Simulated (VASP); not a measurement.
Computed with PBEsol GGA, VASP's PBE PAW potentials (set 64) (plane waves; VASP).

A VASP calculation is set up with these files.

**POSCAR**
```
Ba
1.0
 -1.8413616804   1.8413616804   1.8413616804
  1.8413616804  -1.8413616804   1.8413616804
  1.8413616804   1.8413616804  -1.8413616804
Ba
1
direct
  1.0000000000   1.0000000000   1.0000000000
```

**INCAR**
```
LCHARG = .FALSE.
LREAL = .FALSE.
ISMEAR = 1   # Methfessel-Paxton
PSTRESS = 300
LWAVE = .FALSE.
EDIFFG = -0.02
EDIFF = 1E-6   # SCF stop (eV)
NSW = 40
SYSTEM = Ba
ISIF = 3   # ions, shape and volume
IBRION = 2   # conjugate gradients
LASPH = .TRUE.
SIGMA = 0.1   # width (eV)
ALGO = Normal
PREC = Accurate
GGA = PS
ENCUT = 500   # plane-wave cut-off (eV)
NELM = 100
LMAXMIX = 4   # l cut-off of mixed one-centre charges
```

**KPOINTS**
```
Automatic mesh
0
Gamma
14 14 14
0 0 0
```

POTCAR, in this order: Ba_sv (PBE.64 set). Program: vasp_std.

The run wrote:

**OSZICAR**
```
       N       E                     dE             d eps       ncg     rms          rms(c)
DAV:   1     0.457754865167E+02    0.45775E+02   -0.53267E+03  1888   0.101E+03
DAV:   2     0.106024001911E+00   -0.45669E+02   -0.44713E+02  2582   0.163E+02
DAV:   3    -0.803275744239E+00   -0.90930E+00   -0.86646E+00  2214   0.232E+01
DAV:   4    -0.813806272765E+00   -0.10531E-01   -0.10518E-01  2601   0.213E+00
DAV:   5    -0.814001404724E+00   -0.19513E-03   -0.19511E-03  2271   0.176E-01    0.110E+01
DAV:   6    -0.606054896566E+00    0.20795E+00   -0.21437E-01  2253   0.366E+00    0.576E+00
DAV:   7    -0.531346806272E+00    0.74708E-01   -0.21843E-01  2642   0.357E+00    0.401E-01
DAV:   8    -0.530579212401E+00    0.76759E-03   -0.29530E-03  2578   0.469E-01    0.122E-01
DAV:   9    -0.530591010310E+00   -0.11798E-04   -0.41271E-05  2477   0.521E-02    0.203E-02
DAV:  10    -0.530578734281E+00    0.12276E-04   -0.63578E-06  2618   0.255E-02    0.333E-03
DAV:  11    -0.530578901378E+00   -0.16710E-06   -0.51696E-08  1131   0.180E-03
   1 F= 0.41455661E+01 E0= 0.41452521E+01  d E =0.414557E+01
       N       E                     dE             d eps       ncg     rms          rms(c)
DAV:   1    -0.486970733638E+00    0.43608E-01   -0.19582E-01  1880   0.370E+00    0.600E-01
DAV:   2    -0.481508432821E+00    0.54623E-02   -0.99578E-03  1950   0.933E-01    0.215E-01
DAV:   3    -0.480100172322E+00    0.14083E-02   -0.67087E-03  2473   0.601E-01    0.849E-02
DAV:   4    -0.480164429501E+00   -0.64257E-04   -0.76640E-05  2061   0.755E-02    0.367E-02
DAV:   5    -0.480209174420E+00   -0.44745E-04   -0.46811E-05  2731   0.421E-02    0.810E-03
DAV:   6    -0.480211228045E+00   -0.20536E-05   -0.51790E-07  1203   0.712E-03    0.355E-03
DAV:   7    -0.480211616589E+00   -0.38854E-06   -0.26379E-07   951   0.580E-03
   2 F= 0.41459398E+01 E0= 0.41456067E+01  d E =0.373755E-03
       N       E                     dE             d eps       ncg     rms          rms(c)
DAV:   1    -0.516326231864E+00   -0.36115E-01   -0.83410E-02  1879   0.241E+00    0.391E-01
DAV:   2    -0.514011858074E+00    0.23144E-02   -0.43417E-03  1941   0.617E-01    0.141E-01
DAV:   3    -0.513405345066E+00    0.60651E-03   -0.29043E-03  2462   0.395E-01    0.558E-02
DAV:   4    -0.513427275194E+00   -0.21930E-04   -0.32359E-05  1983   0.507E-02    0.254E-02
DAV:   5    -0.513441427100E+00   -0.14152E-04   -0.20133E-05  2682   0.276E-02    0.546E-03
DAV:   6    -0.513441390741E+00    0.36359E-07   -0.22326E-07   983   0.478E-03
   3 F= 0.41454269E+01 E0= 0.41450962E+01  d E =-.139194E-03
```

OUTCAR:
```
------------------------ aborting loop because EDIFF is reached ----------------------------------------
  FORCE on cell =-STRESS in cart. coord.  units (eV):
  Direction    XX          YY          ZZ          XY          YZ          ZX
  --------------------------------------------------------------------------------------
  Total        4.6571096      4.6571096      4.6571096     -0.0000000      0.0000000     -0.0000000
  in kB      299.8867530    299.8867530    299.8867530     -0.0000000      0.0000000     -0.0000000
  external PRESSURE =      -0.1132470 kB  Pullay stress =     300.0000000 kB
  volume of cell :       24.88
      direct lattice vectors                 reciprocal lattice vectors
    -1.839091155  1.839091155  1.839091155     0.000000000  0.271873419  0.271873419
     1.839091155 -1.839091155  1.839091155     0.271873419  0.000000000  0.271873419
     1.839091155  1.839091155 -1.839091155     0.271873419  0.271873419  0.000000000
 POSITION                                       TOTAL-FORCE (eV/Angst)
 -----------------------------------------------------------------------------------
      1.83909      1.83909     -1.83909         0.000000      0.000000     -0.000000
 -----------------------------------------------------------------------------------
    total drift:                               -0.000000      0.000000     -0.000000
  FREE ENERGIE OF THE ION-ELECTRON SYSTEM (eV)
  ---------------------------------------------------
  free  energy   TOTEN  =        -0.5134413907 eV

  energy  without entropy=       -0.5144334372  energy(sigma->0) =       -0.51377207
  enthalpy is  TOTEN    =         4.1454268751 eV   P V=        4.6588682658

 reached required accuracy - stopping structural energy minimisation
```
(Selected blocks of OUTCAR.)

### CONTCAR
```
Ba
   1.00000000000000
    -1.8390911547268964    1.8390911547268964    1.8390911547268964
     1.8390911547268964   -1.8390911547268964    1.8390911547268964
     1.8390911547268964    1.8390911547268964   -1.8390911547268964
  Ba
     1
Direct
     0.0000000000000000    0.0000000000000000    1.0000000000000000
```

### OUTCAR
```
 val. band max:        6.4132929479   @ k =   0.2857   0.2857   0.0714

 cond. band min:       6.4845072900   @ k =  -0.2143   0.2143   0.0714


 Fermi energy:         6.4784085629

 k-point     1 :       0.0000    0.0000    0.0000
  band No.  band energies     occupation
      1     -22.9729      2.00000
      2      -4.9371      2.00000
      3      -4.9371      2.00000
      4      -4.9371      2.00000
      5       5.3514      2.00000
      6       8.8916      0.00000
      7       8.8916      0.00000
      8       8.8916      0.00000
      9      12.1294      0.00000

 k-point     2 :       0.0714    0.0000    0.0000
  band No.  band energies     occupation
      1     -22.9180      2.00000
      2      -5.2786      2.00000
      3      -5.0328      2.00000
      4      -4.9470      2.00000
      5       5.6880      2.00000
      6       8.6425      0.00000
      7       8.8246      0.00000
      8       9.2066      0.00000
      9      11.5919      0.00000

 k-point     3 :       0.1429    0.0000    0.0000
  band No.  band energies     occupation
      1     -22.7598      2.00000
      2      -6.1431      2.00000
      3      -5.2873      2.00000
      4      -4.9752      2.00000
      5       6.2887      2.02196
      6       8.0563     -0.00000
      7       8.7184      0.00000
      8      10.1168      0.00000
      9      11.1935      0.00000

 k-point     4 :       0.2143    0.0000    0.0000
  band No.  band energies     occupation
      1     -22.5183      2.00000
      2      -7.2346      2.00000
      3      -5.6252      2.00000
      4      -5.0168      2.00000
      5       6.1345      2.00001
      6       7.3868     -0.00000
      7       9.3384      0.00000
      8      11.5394      0.00000
      9      11.5772      0.00000

 k-point     5 :       0.2857    0.0000    0.0000
  band No.  band energies     occupation
      1     -22.2294      2.00000
      2      -8.3171      2.00000
      3      -5.9666      2.00000
...
```

Unless said otherwise, spin-orbit coupling is left out, though it shifts the bands of the heavy elements here.

The crystal is Ba in the bcc structure. This run relaxes it under an external pressure of 30 GPa. Real barium leaves bcc for other structures well below this pressure, so the compressed cell is hypothetical. It is a metal: the valence and conduction band edges in the log are only levels of the k-mesh on either side of the Fermi energy, not a band gap. Symmetry was kept, so distortions that lower it aren't found.
